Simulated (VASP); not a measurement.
Computed with r2SCAN meta-GGA, VASP's PBE PAW potentials (set 64) (plane waves; VASP).

VASP input:

### KPOINTS
```
Automatic mesh
0
gamma
 4 6 1
```

**INCAR**
```
SYSTEM = Sn(110) slab
PREC = Normal
ENCUT = 400
EDIFF = 1E-6
NELM = 100
ALGO = Normal
LREAL = .FALSE.
LASPH = .TRUE.
ISMEAR = 1
SIGMA = 0.1
METAGGA = R2SCAN
LMIXTAU = .TRUE.
LMAXMIX = 4
LWAVE = .FALSE.
LCHARG = .FALSE.
NELMIN = 4
LDIPOL = .TRUE.
IDIPOL = 3
DIPOL = 0.5 0.5 0.5
LVHAR = .TRUE.
LORBIT = 11
```

POSCAR:
```
Sn(110) slab
24.4554540
  0.2683974490   0.0000000000   0.0000000000
  0.0000000000   0.1897856603   0.0000000000
  0.0000000000   0.0000000000   1.0000000053
Sn
8
direct
  0.6246321681   0.5000000000   0.6427548208
  0.8753678319   0.0000000000   0.6427548208
  0.1250167460   0.0000000000   0.5484064787
  0.3749832540   0.5000000000   0.5484064787
  0.6250167460   0.5000000000   0.4515935213
  0.8749832540   0.0000000000   0.4515935213
  0.1246321681   1.0000000000   0.3572451792
  0.3753678319   0.5000000000   0.3572451792
```

POTCAR, in this order: Sn_d (PBE.64 set). Program: vasp_std. Read from the step before: WAVECAR.

Output of the run:

OUTCAR:
```
 ion  position               nearest neighbor table
   1  0.625  0.500  0.643-   4 2.83   2 2.84   2 2.84
   2  0.875  0.000  0.643-   3 2.83   1 2.84   1 2.84
   3  0.125  0.000  0.548-   2 2.83   4 2.84   4 2.84   6 2.88
   4  0.375  0.500  0.548-   1 2.83   3 2.84   3 2.84   5 2.88
   5  0.625  0.500  0.452-   8 2.83   6 2.84   6 2.84   4 2.88
   6  0.875  0.000  0.452-   7 2.83   5 2.84   5 2.84   3 2.88
   7  0.125  0.000  0.357-   6 2.83   8 2.84   8 2.84
   8  0.375  0.500  0.357-   5 2.83   7 2.84   7 2.84
  LATTYP: Found a simple orthorhombic cell.
 ALAT       =     4.6412944848
 B/A-ratio  =     1.4142135325
 C/A-ratio  =     5.2691020169
 Subroutine PRICEL returns:
 Original cell was already a primitive cell.
 Subroutine GETGRP returns: Found  8 space group operations
The static configuration has the point symmetry C_2h.
 The point group associated with its full space group is D_2h.
The dynamic configuration has the point symmetry C_2h.
 Subroutine INISYM returns: Found  8 space group operations
 Subroutine IBZKPT returns following result:
 Found     12 irreducible k-points:

 Following reciprocal coordinates:
            Coordinates               Weight
  0.000000  0.000000  0.000000      1.000000
  0.250000  0.000000  0.000000      2.000000
  0.500000  0.000000  0.000000      1.000000
  0.000000  0.166667  0.000000      2.000000
  0.250000  0.166667  0.000000      4.000000
  0.500000  0.166667  0.000000      2.000000
  0.000000  0.333333  0.000000      2.000000
  0.250000  0.333333  0.000000      4.000000
  0.500000  0.333333  0.000000      2.000000
  0.000000  0.500000  0.000000      1.000000
  0.250000  0.500000  0.000000      2.000000
  0.500000  0.500000  0.000000      1.000000
   k-points           NKPTS =     12   k-points in BZ     NKDIM =     12   number of bands    NBANDS=     67
   number of dos      NEDOS =    301   number of ions     NIONS =      8
   total plane-waves  NPLWV =  92160
   dimension x,y,z NGX =    32 NGY =   24 NGZ =  120
   dimension x,y,z NGXF=    64 NGYF=   48 NGZF=  240
   ions per type =               8
   PREC   = normal    normal or accurate (medium, high low for compatibility)
   ISTART =      1    job   : 0-new  1-cont  2-samecut
   ICHARG =      0    charge: 1-file 2-atom 10-const
   ISPIN  =      1    spin polarized calculation?
   LNONCOLLINEAR =      F non collinear calculations
   LSORBIT =      F    spin-orbit coupling
   INIWAV =      1    electr: 0-lowe 1-rand  2-diag
   ENCUT  =  400.0 eV  29.40 Ry    5.42 a.u.  10.70  7.57 39.88*2*pi/ulx,y,z
   NELM   =    100;   NELMIN=  4; NELMDL=  0     # of ELM steps
   EDIFF  = 0.1E-05   stopping-criterion for ELM
   LREAL  =      F    real-space projection
   NLSPLINE    = F    spline interpolate recip. space projectors
   LMAXMIX     =    4 max onsite mixed and CHGCAR
   VOSKOWN=      0    Vosko Wilk Nusair interpolation
   EDIFFG = 0.1E-04   stopping-criterion for IOM
   NSW    =      0    number of steps for IOM
   NBLOCK =      1;   KBLOCK =      1    inner block; outer block
   IBRION =     -1    ionic relax: 0-MD 1-quasi-New 2-CG
   NFREE  =      0    steps in history (QN), initial steepest desc. (CG)
   ISIF   =      2    stress and relaxation
   ISYM   =      2    0-nonsym 1-usesym 2-fastsym
   TEIN   =    0.0    initial temperature
   TEBEG  =    0.0;   TEEND  =   0.0 temperature during run
   SMASS  =  -3.00    Nose mass-parameter (am)
   PSTRESS=    0.0 pullay stress
   NELECT =     112.0000    total number of electrons
   EFERMI =   0.00;   METHOD = LEGACY
   ISMEAR =     1;   SIGMA  =   0.10  broadening in eV -4-tet -1-fermi 0-gaus
   IALGO  =     38    algorithm
   LDIAG  =      T    sub-space diagonalisation (order eigenvalues)
   IMIX   =      4    mixing-type and parameters
     AMIX     =   0.40;   BMIX     =  1.00
...
```

File OSZICAR:
```
       N       E                     dE             d eps       ncg     rms          rms(c)
DAV:   1    -0.194593303563E+03   -0.19459E+03   -0.16267E-05  1238   0.377E-02    0.126E-03
DAV:   2    -0.194593303163E+03    0.40005E-06   -0.93145E-07  1167   0.238E-02    0.755E-04
DAV:   3    -0.194593303165E+03   -0.23629E-08   -0.11112E-06  1056   0.836E-03    0.479E-04
DAV:   4    -0.194593303208E+03   -0.42830E-07   -0.25022E-07   957   0.408E-03
   1 F= -.19459330E+03 E0= -.19459503E+03  d E =0.518251E-02
```

### OUTCAR
```
------------------------ aborting loop because EDIFF is reached ----------------------------------------
  FORCE on cell =-STRESS in cart. coord.  units (eV):
  Direction    XX          YY          ZZ          XY          YZ          ZX
  --------------------------------------------------------------------------------------
  Total       -0.5123548     -0.0909682      0.2870042      0.0000000      0.0000000      0.0000000
  in kB       -1.1018246     -0.1956281      0.6172055      0.0000000      0.0000000      0.0000000
  external PRESSURE =      -0.2267491 kB  Pullay stress =       0.0000000 kB
  volume of cell :      745.02
      direct lattice vectors                 reciprocal lattice vectors
     6.563781469  0.000000000  0.000000000     0.152351203  0.000000000  0.000000000
     0.000000000  4.641294485  0.000000000     0.000000000  0.215457132  0.000000000
     0.000000000  0.000000000 24.455454131     0.000000000  0.000000000  0.040890674
 POSITION                                       TOTAL-FORCE (eV/Angst)
 -----------------------------------------------------------------------------------
      4.09995      2.32065     15.71886         0.001446     -0.000000      0.015639
      5.74572      0.00000     15.71886        -0.001446      0.000000      0.015639
      0.82058      0.00000     13.41153        -0.023818     -0.000000      0.017005
      2.46131      2.32065     13.41153         0.023818      0.000000      0.017005
      4.10247      2.32065     11.04392        -0.023818      0.000000     -0.017005
      5.74320      0.00000     11.04392         0.023818      0.000000     -0.017005
      0.81806      0.00000      8.73659         0.001446     -0.000000     -0.015639
      2.46383      2.32065      8.73659        -0.001446      0.000000     -0.015639
 -----------------------------------------------------------------------------------
    total drift:                                0.000000     -0.000000      0.000000
  FREE ENERGIE OF THE ION-ELECTRON SYSTEM (eV)
  ---------------------------------------------------
  free  energy   TOTEN  =      -194.5933032081 eV

  energy  without entropy=     -194.5984857138  energy(sigma->0) =     -194.59503071

 total charge

# of ion       s       p       d       tot
------------------------------------------
    1        1.198   1.104   9.947  12.249
    2        1.198   1.104   9.947  12.249
    3        1.158   1.193   9.960  12.311
    4        1.158   1.193   9.960  12.311
    5        1.158   1.193   9.960  12.311
    6        1.158   1.193   9.960  12.311
    7        1.198   1.104   9.947  12.249
    8        1.198   1.104   9.947  12.249
--------------------------------------------------
tot          9.424   9.187  79.629  98.241
```
(Selected blocks of OUTCAR.)

File OUTCAR:
```
 val. band max:       -0.9282236852   @ k =   0.5000   0.1667   0.0000

 cond. band min:      -0.8585947668   @ k =   0.0000   0.0000   0.0000


 Fermi energy:        -0.8851506036

 k-point     1 :       0.0000    0.0000    0.0000
  band No.  band energies     occupation
      1     -23.1257      2.00000
      2     -23.1108      2.00000
      3     -23.0860      2.00000
      4     -23.0860      2.00000
      5     -23.0454      2.00000
      6     -23.0416      2.00000
      7     -22.9902      2.00000
      8     -22.9791      2.00000
      9     -22.9611      2.00000
     10     -22.9533      2.00000
     11     -22.9286      2.00000
     12     -22.9031      2.00000
     13     -22.8647      2.00000
     14     -22.8607      2.00000
     15     -22.8561      2.00000
     16     -22.8407      2.00000
     17     -22.8118      2.00000
     18     -22.7881      2.00000
     19     -22.7759      2.00000
     20     -22.7542      2.00000
     21     -22.7431      2.00000
     22     -22.7236      2.00000
     23     -22.7194      2.00000
     24     -22.7181      2.00000
     25     -22.7157      2.00000
     26     -22.6914      2.00000
     27     -22.6859      2.00000
     28     -22.6623      2.00000
     29     -22.6540      2.00000
     30     -22.6488      2.00000
     31     -22.6163      2.00000
     32     -22.6109      2.00000
     33     -22.5624      2.00000
     34     -22.5617      2.00000
     35     -22.5372      2.00000
     36     -22.5349      2.00000
     37     -22.5342      2.00000
     38     -22.5318      2.00000
     39     -22.4374      2.00000
     40     -22.4373      2.00000
     41     -11.2455      2.00000
     42     -10.3951      2.00000
     43      -9.2750      2.00000
     44      -8.6122      2.00000
     45      -7.9768      2.00000
     46      -6.8173      2.00000
     47      -4.8795      2.00000
     48      -3.6945      2.00000
     49      -3.5203      2.00000
     50      -2.9516      2.00000
     51      -2.6270      2.00000
...
```

Unless said otherwise, spin-orbit coupling is left out, though it shifts the bands of the heavy elements here.

The cell is a thin slab with vacuum, built from Sn (diamond, grey tin, stable below 13 °C): (110) face. The surface is unreconstructed, and symmetry keeps the two atoms of each surface layer at the same height, so buckling, which such faces tend to show, is left out.
